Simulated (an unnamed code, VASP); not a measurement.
# Hf2CS2: VASP beside the unnamed code, part 2 of 2

One calculation is typed for both programs; each brings its own data sets. How far apart do they land? Of the first pair: The structure shown is the start of the unnamed-code relaxation below; VASP solves that cell, so the two are compared at the walk's first step.

VASP 6.6.1 and the unnamed code.

So far: The structure; the unnamed code: relaxation, LDA; VASP: single point, LDA, start cell, pair 1.

## 3. VASP: single point, LDA, start cell, pair 1 (continued)

Level of this step: LDA; plane waves and PAW (C, Hf_pv, S) (VASP).

Numbers of over 12 decimals in the logs are rounded to 6 here.

OUTCAR, selected parts (step 3):

```text
ion  position               nearest neighbor table
   1  0.000  0.000  0.500-   2 2.40   3 2.40   2 2.40   3 2.40   3 2.40   2 2.40
   2  0.333  0.667  0.534-   4 2.32   4 2.32   4 2.32   1 2.40   1 2.40   1 2.40   3 3.23   3 3.23
                             3 3.23
   3  0.667  0.333  0.466-   5 2.32   5 2.32   5 2.32   1 2.40   1 2.40   1 2.40   2 3.23   2 3.23
                             2 3.23
   4  0.667  0.333  0.564-   2 2.32   2 2.32   2 2.32
   5  0.333  0.667  0.436-   3 2.32   3 2.32   3 2.32

  LATTYP: Found a hexagonal cell.
 ALAT       =     3.5401490000
 C/A-ratio  =    10.3385478973

 Subroutine GETGRP returns: Found 12 space group operations
 (whereof 12 operations were pure point group operations)

The static configuration has the point symmetry D_3d.

 Found     12 irreducible k-points:

   k-points           NKPTS =     12   k-points in BZ     NKDIM =     12   number of bands    NBANDS=     24

   dimension x,y,z NGX =    28 NGY =   28 NGZ =  280
   dimension x,y,z NGXF=    56 NGYF=   56 NGZF=  560

   ENCUT  =  520.0 eV  38.22 Ry    6.18 a.u.   6.58  6.58 68.05*2*pi/ulx,y,z

   NELECT =      36.0000    total number of electrons

 k-points in reciprocal lattice and weights: Automatic mesh
   0.00000000  0.00000000  0.00000000       0.012
   0.11111111  0.00000000  0.00000000       0.074
   0.22222222  0.00000000  0.00000000       0.074
   0.33333333 -0.00000000  0.00000000       0.074
   0.44444444  0.00000000  0.00000000       0.074
   0.11111111  0.11111111  0.00000000       0.074
   0.22222222  0.11111111  0.00000000       0.148
   0.33333333  0.11111111  0.00000000       0.148
   0.44444444  0.11111111  0.00000000       0.074
   0.22222222  0.22222222  0.00000000       0.074
   0.33333333  0.22222222  0.00000000       0.148
   0.33333333  0.33333333  0.00000000       0.025

 dipolmoment           0.000000      0.000000     -0.000000 electrons x Angstroem

 average (electrostatic) potential at core
       1 -60.9927       2 -45.3879       3 -45.3879       4 -94.9081       5 -94.9081

 E-fermi :  -2.8735

 k-point     1 :       0.0000    0.0000    0.0000
  band No.  band energies     occupation
    ...
     14      -6.7075      2.00000
     15      -6.6340      2.00000
     16      -3.2118      2.00000
     17      -3.1118      1.99999
     18      -3.1118      1.99999
     19      -2.5206      0.00000
     20      -2.5206      0.00000
     21      -0.9614      0.00000
     22      -0.5602      0.00000
     23      -0.5602      0.00000
    ...

 k-point     2 :       0.1111    0.0000    0.0000
  band No.  band energies     occupation
    ...
     14      -6.6417      2.00000
     15      -6.2173      2.00000
     16      -4.3327      2.00000
     17      -3.8917      2.00000
     18      -3.0268      1.99906
     19      -2.1841      0.00000
     20      -1.6917      0.00000
     21      -1.0508      0.00000
     22      -0.3967      0.00000
     23       0.0398      0.00000
    ...

 k-point     3 :       0.2222    0.0000    0.0000
  band No.  band energies     occupation
    ...
     14      -6.5221      2.00000
     15      -6.2870      2.00000
     16      -5.1333      2.00000
     17      -4.5633      2.00000
     18      -3.5764      2.00000
     19      -2.2470      0.00000
     20      -1.1081      0.00000
     21      -0.6037      0.00000
     22       0.4518      0.00000
     23       0.4551      0.00000
    ...

  Total        5.0458444      5.0458446     11.9471681      0.0000008      0.0000000     -0.0000000
  in kB       20.3511819     20.3511823     48.1859862      0.0000033      0.0000000     -0.0000000
  external PRESSURE =      29.6294502 kB  Pullay stress =       0.0000000 kB

  energy-cutoff  :      520.00
  volume of cell :      397.24
      direct lattice vectors                 reciprocal lattice vectors
     3.540149000  0.000000000  0.000000000     0.282473986  0.163086384  0.000000000
    -1.770074000  3.065859000  0.000000000     0.000000000  0.326172861  0.000000000
     0.000000000  0.000000000 36.600000000     0.000000000  0.000000000  0.027322404

 POSITION                                       TOTAL-FORCE (eV/Angst)
 -----------------------------------------------------------------------------------
      0.00000      0.00000     18.30000         0.000000      0.000000      0.000000
      0.00000      2.04391     19.55000         0.000000     -0.000000     -3.154577
      1.77007      1.02195     17.05000        -0.000000      0.000000      3.154577
      1.77007      1.02195     20.65000        -0.000000     -0.000000      4.226109
      0.00000      2.04391     15.95000         0.000000      0.000000     -4.226109
 -----------------------------------------------------------------------------------
    total drift:                                0.000727     -0.000000     -0.000000

  FREE ENERGIE OF THE ION-ELECTRON SYSTEM (eV)
  ---------------------------------------------------
  free  energy   TOTEN  =       -45.4095460405 eV

  energy  without entropy=      -45.4095215051  energy(sigma->0) =      -45.40953377

 vacuum level on the upper side and lower side of the slab         2.271         2.271

 total charge
# of ion       s       p       d       tot
------------------------------------------
    1        0.860   1.466   0.000   2.326
    2        0.340   6.672   1.772   8.784
    3        0.340   6.672   1.772   8.784
    4        1.343   2.566   0.000   3.908
    5        1.343   2.566   0.000   3.908
--------------------------------------------------
tot          4.225  19.942   3.544  27.711

[... 3 further parts left out ...]
```

## 4. Comparison

Known differences besides the potentials themselves: the two LDA forms differ slightly; the unnamed code cuts the interaction across the vacuum, VASP repeats the sheet with a dipole correction (LDIPOL); the data sets hold 68 valence electrons in the unnamed code (on its PAW soft_1 files) and 36 in VASP; the cutoff is 420 eV in the unnamed code and 520 eV in VASP; VASP's log shows a relativistic correction to its local exchange, the unnamed code's none. Total energies have different zeros and are not compared.

Forces (eV/Å; atoms numbered as in POSCAR):

| atom | unnamed code x, y, z | VASP x, y, z |
| --- | --- | --- |
| C1 | 0.000, 0.000, 0.000 | 0.000, 0.000, 0.000 |
| Hf2 | 0.000, 0.000, -3.150 | 0.000, 0.000, -3.155 |
| Hf3 | 0.000, 0.000, 3.150 | 0.000, 0.000, 3.155 |
| S4 | 0.000, 0.000, 4.228 | 0.000, 0.000, 4.226 |
| S5 | 0.000, 0.000, -4.228 | 0.000, 0.000, -4.226 |

The forces differ by 1.8 meV/Å r.m.s., which is 0.1 % of the r.m.s. force of 1.926 eV/Å (both taken over all components). Where the cell holds vacuum, a pressure given here is an average over it and none of the material.

## 5. The unnamed code: relaxation, LDA

This run makes the geometry at which the two programs are then compared.

The structure compared here is the end of the unnamed-code relaxation.

This is the run of step 2 again, met here at its other cell.

## 6. VASP: single point, LDA, relaxed cell, pair 2

The same cell, functional (in two slightly different forms), mesh and smearing now go to VASP, with its own data sets.

The input, INCAR:

```
SYSTEM = Hf2CS2
PREC = Accurate
ENCUT = 520
EDIFF = 1E-06
NELM = 120
ISMEAR = -1
SIGMA = 0.02
LREAL = .FALSE.
ALGO = Normal
GGA = CA
NBANDS = 24
LASPH = .TRUE.
LORBIT = 11
LWAVE = .FALSE.
LCHARG = .FALSE.
ISIF = 2
LDIPOL = .TRUE.
IDIPOL = 3
DIPOL = 0.5 0.5 0.5
LVHAR = .TRUE.
GGA_COMPAT = .FALSE.
NELMDL = -8
KPAR = 2
```

The input, POSCAR:

```
Hf2CS2
1.0
    3.3565913238      0.0000000000      0.0000000000
   -1.6782956619      2.9068933565      0.0000000000
    0.0000000000      0.0000000000     36.6000000000
C Hf S
1 2 2
Direct
    0.0000000000      0.0000000000      0.5000000000
    0.3333333333      0.6666666667      0.5354647207
    0.6666666667      0.3333333333      0.4645352793
    0.6666666667      0.3333333333      0.5780086710
    0.3333333333      0.6666666667      0.4219913290
```

The input, KPOINTS:

```
Automatic mesh
0
Gamma
9 9 1
0 0 0
```

The projector-augmented-wave data sets are C, Hf_pv and S (LDA family, release 64).

Launch:

```console
$ mpirun -np 2 vasp_std
```

The log of the run:

```text
[... set-up lines as in an earlier step ...]
 entering main loop
       N       E                     dE             d eps       ncg     rms          rms(c)
DAV:   1     0.207412855343E+03    0.20741E+03   -0.16576E+04   744   0.113E+03
DAV:   2    -0.271410879169E+02   -0.23455E+03   -0.22929E+03   824   0.230E+02
DAV:   3    -0.514097680589E+02   -0.24269E+02   -0.23696E+02   744   0.703E+01
DAV:   4    -0.521795991292E+02   -0.76983E+00   -0.76317E+00   848   0.140E+01
[...]
DAV:  30    -0.472355371928E+02    0.46742E-05   -0.65929E-06   656   0.106E-02    0.321E-02
DAV:  31    -0.472355356714E+02    0.15214E-05   -0.29452E-06   648   0.760E-03    0.195E-02
DAV:  32    -0.472355352548E+02    0.41661E-06   -0.13791E-06   544   0.529E-03
   1 F= -.47235535E+02 E0= -.47234450E+02  d E =-.217020E-02
```

Parts of OUTCAR (step 6):

```text
  Total        0.0205002      0.0205002     -0.0512288     -0.0000000      0.0000000      0.0000000
  in kB        0.0919728      0.0919728     -0.2298351     -0.0000000      0.0000000      0.0000000
  external PRESSURE =      -0.0152965 kB  Pullay stress =       0.0000000 kB

 POSITION                                       TOTAL-FORCE (eV/Angst)
 -----------------------------------------------------------------------------------
      0.00000      0.00000     18.30000         0.000000      0.000000      0.000000
     -0.00000      1.93793     19.59801         0.000000      0.000000      0.041792
      1.67830      0.96896     17.00199        -0.000000      0.000000     -0.041792
      1.67830      0.96896     21.15512        -0.000000     -0.000000     -0.023567
     -0.00000      1.93793     15.44488        -0.000000      0.000000      0.023567
 -----------------------------------------------------------------------------------
    total drift:                                0.000000      0.000000     -0.000000

  FREE ENERGIE OF THE ION-ELECTRON SYSTEM (eV)
  ---------------------------------------------------
  free  energy   TOTEN  =       -47.2355352548 eV

  energy  without entropy=      -47.2333650589  energy(sigma->0) =      -47.23445016

[... 1 part as in an earlier step ...]

[... 2 further parts left out ...]
[key lines of the parts left out:]
E-fermi :  -3.8188
```

## 7. Comparison

What differs besides the data sets and the points named for the pairs above, as far as they apply: the data sets hold 68 valence electrons in the unnamed code (on its PAW soft_1 files) and 36 in VASP. Total energies have different zeros and are not compared.

The largest component of a force difference here is 40 meV/Å. Where the cell holds vacuum, a pressure given here is an average over it and none of the material.

## 8. Outcome

```json
{
  "r.m.s. force difference (single point, LDA, start cell, pair 1)": "0.091 % of the r.m.s. force",
  "r.m.s. force difference (single point, LDA, relaxed cell, pair 2)": "17 meV/Å"
}
```

In words: The r.m.s. force difference is 17 meV/Å (single point, LDA, relaxed cell, pair 2), beyond the 12 meV/Å picked in this series as the mark of a large difference. The data sets hold unlike numbers of valence electrons (68 in the unnamed code and 36 in VASP), so part of the differences may come from the potentials. What causes the difference of the single point, LDA, relaxed cell, pair 2 pair stays open here. Such differences can come from data sets, numerical settings and the points named under the comparisons, not from the functional's error against experiment.

[Lines on the potential files, build, host, timing and source positions are cut from VASP's logs without a mark.]

[Logs are printed without paths, hosts, clocks, repeated set-up lines and the standing remarks that a program may print on its own settings, such as how far it seeks lower states.]

[Hosts, paths, dates, database ids (printed as entryN), source tags and the programs' standing remarks are cut or masked in the printed files.]

[VASP runs that did not converge can be left out without a line of their own.]
